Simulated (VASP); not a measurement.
Consider the following.

```
CELL_PARAMETERS angstrom
      0.00000     3.29460     3.29460
      3.29460     0.00000     3.29460
      3.29460     3.29460     0.00000
ATOMIC_POSITIONS crystal
  Hg 0.98938 0.01062 0.02580
  Te 0.25000 0.25000 0.25000
```

All values below come from PBE GGA, VASP's PBE PAW potentials (set 64) (plane waves; VASP). Run with 400 eV cut-off, 5×5×5 Γ-centred mesh, Gaussian smearing of 0.050 eV, potentials Hg Te.

Energy and stress use the plane-wave basis of the starting cell.

Q: The ions, cell shape and volume are relaxed. What does this cell relax into?

A: 
```
CELL_PARAMETERS angstrom
     -0.00183     3.33003     3.32962
      3.33066    -0.00139     3.32937
      3.32754     3.32656     0.00198
ATOMIC_POSITIONS crystal
  Hg 0.99437 0.00526 0.01339
  Te 0.24500 0.25536 0.26241
```
Space group F-43m (216), at a tolerance of 0.03 Å.

Q: How do energy and volume change from the first to the last step?

A: The energy (σ→0) changes by -17.4 meV/atom and the volume by +3.2 %, in 9 ionic steps.

The compound is HgTe in the zinc blende structure. In the starting cell atoms are displaced from their ideal sites. This run relaxes it. The k-mesh is coarse (spacing up to 0.33 per Å, 2π included), so the numbers may not be converged in it.
